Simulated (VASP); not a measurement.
Calculation: PBE GGA, VASP's PBE PAW potentials (set 64) (plane waves; VASP).

A VASP calculation is set up with these files.

### KPOINTS
```
Automatic
0
gamma
5 5 5
0 0 0
```

File POSCAR:
```
K2S
1
    0.0000000000     3.7233595612     3.7233595612
    3.7233595612     0.0000000000     3.7233595612
    3.7233595612     3.7233595612     0.0000000000
K S
2 1
Direct
  0.2500000000   0.2500000000   0.2500000000
  0.7500000000   0.7500000000   0.7500000000
  1.0000000000   0.0000000000   0.0000000000
```

INCAR:
```
SYSTEM  =  K2S
PREC  =  Accurate; ENCUT  =  400; LREAL  =  .FALSE.
LASPH  =  .TRUE.
EDIFF  =  1E-6; NELM  =  100; ALGO  =  Normal
ISMEAR  =  0; SIGMA  =  0.05
GGA  =  PE
IBRION  =  2; NSW  =  60; ISIF  =  3
EDIFFG  =  -0.02
LWAVE  =  .FALSE.; LCHARG  =  .FALSE.
```

POTCAR, in this order: K_sv S (PBE.64 set). Program: vasp_std.

The resulting files:

### OSZICAR
```
       N       E                     dE             d eps       ncg     rms          rms(c)
DAV:   1     0.132411229203E+03    0.13241E+03   -0.99020E+03   320   0.105E+03
DAV:   2    -0.732779637973E+00   -0.13314E+03   -0.13252E+03   392   0.297E+02
DAV:   3    -0.106429099400E+02   -0.99101E+01   -0.98899E+01   592   0.639E+01
DAV:   4    -0.108631329282E+02   -0.22022E+00   -0.22019E+00   440   0.913E+00
DAV:   5    -0.108701007669E+02   -0.69678E-02   -0.69678E-02   552   0.110E+00    0.520E+00
DAV:   6    -0.948339171322E+01    0.13867E+01   -0.42362E+00   392   0.864E+00    0.460E+00
DAV:   7    -0.940284407723E+01    0.80548E-01   -0.11022E+00   408   0.381E+00    0.360E+00
DAV:   8    -0.942071548622E+01   -0.17871E-01   -0.23400E-01   360   0.208E+00    0.566E-01
DAV:   9    -0.941450905446E+01    0.62064E-02   -0.69687E-02   400   0.897E-01    0.521E-01
DAV:  10    -0.941983700884E+01   -0.53280E-02   -0.79822E-03   336   0.410E-01    0.794E-02
DAV:  11    -0.942004092963E+01   -0.20392E-03   -0.24700E-03   448   0.170E-01    0.399E-02
DAV:  12    -0.942030301885E+01   -0.26209E-03   -0.81910E-04   344   0.110E-01    0.430E-02
DAV:  13    -0.942030350922E+01   -0.49037E-06   -0.27333E-05   440   0.207E-02    0.224E-02
DAV:  14    -0.942030118104E+01    0.23282E-05   -0.26650E-05   312   0.163E-02    0.357E-03
DAV:  15    -0.942030103784E+01    0.14320E-06   -0.97870E-07   336   0.529E-03
   1 F= -.94203010E+01 E0= -.94203010E+01  d E =-.942030E+01
       N       E                     dE             d eps       ncg     rms          rms(c)
DAV:   1    -0.942443712384E+01   -0.41359E-02   -0.97275E-02   400   0.300E+00    0.443E-01
DAV:   2    -0.942152796150E+01    0.29092E-02   -0.96281E-03   480   0.832E-01    0.173E-01
DAV:   3    -0.942066913137E+01    0.85883E-03   -0.24979E-03   592   0.399E-01    0.140E-01
DAV:   4    -0.942068113145E+01   -0.12000E-04   -0.12200E-04   592   0.496E-02    0.682E-02
DAV:   5    -0.942068138779E+01   -0.25633E-06   -0.14977E-04   600   0.643E-02    0.133E-02
DAV:   6    -0.942068033194E+01    0.10558E-05   -0.22421E-06   320   0.116E-02    0.972E-03
DAV:   7    -0.942067781838E+01    0.25136E-05   -0.14443E-06   272   0.904E-03    0.339E-03
DAV:   8    -0.942067818440E+01   -0.36602E-06   -0.25073E-07   208   0.482E-03
   2 F= -.94206782E+01 E0= -.94206782E+01  d E =-.377147E-03
```

OUTCAR:
```
------------------------ aborting loop because EDIFF is reached ----------------------------------------
  FORCE on cell =-STRESS in cart. coord.  units (eV):
  Direction    XX          YY          ZZ          XY          YZ          ZX
  --------------------------------------------------------------------------------------
  Total        0.0430914      0.0430914      0.0430914     -0.0000000      0.0000000     -0.0000000
  in kB        0.6653325      0.6653325      0.6653325     -0.0000000      0.0000000     -0.0000000
  external PRESSURE =       0.6653325 kB  Pullay stress =       0.0000000 kB
  volume of cell :      103.77
      direct lattice vectors                 reciprocal lattice vectors
     0.000000000  3.729729826  3.729729826    -0.134057968  0.134057968  0.134057968
     3.729729826 -0.000000000  3.729729826     0.134057968 -0.134057968  0.134057968
     3.729729826  3.729729826  0.000000000     0.134057968  0.134057968 -0.134057968
  FREE ENERGIE OF THE ION-ELECTRON SYSTEM (eV)
  ---------------------------------------------------
  free  energy   TOTEN  =        -9.4206781844 eV

  energy  without entropy=       -9.4206781844  energy(sigma->0) =       -9.42067818

 reached required accuracy - stopping structural energy minimisation
```
(Selected blocks of OUTCAR.)

### CONTCAR
```
K2S
   1.00000000000000
     0.0000000000000000    3.7297298262941116    3.7297298262941116
     3.7297298262941116   -0.0000000000000000    3.7297298262941116
     3.7297298262941116    3.7297298262941116    0.0000000000000000
  K               S
     2     1
Direct
     0.2500000000000000    0.2500000000000000    0.2500000000000000
     0.7500000000000000    0.7500000000000000    0.7500000000000000
     0.0000000000000000    0.0000000000000000    0.0000000000000000
```

The compound is K2S in the antifluorite structure. This run relaxes it. Symmetry was kept, so distortions that lower it aren't found. The start is the result of an earlier pass.
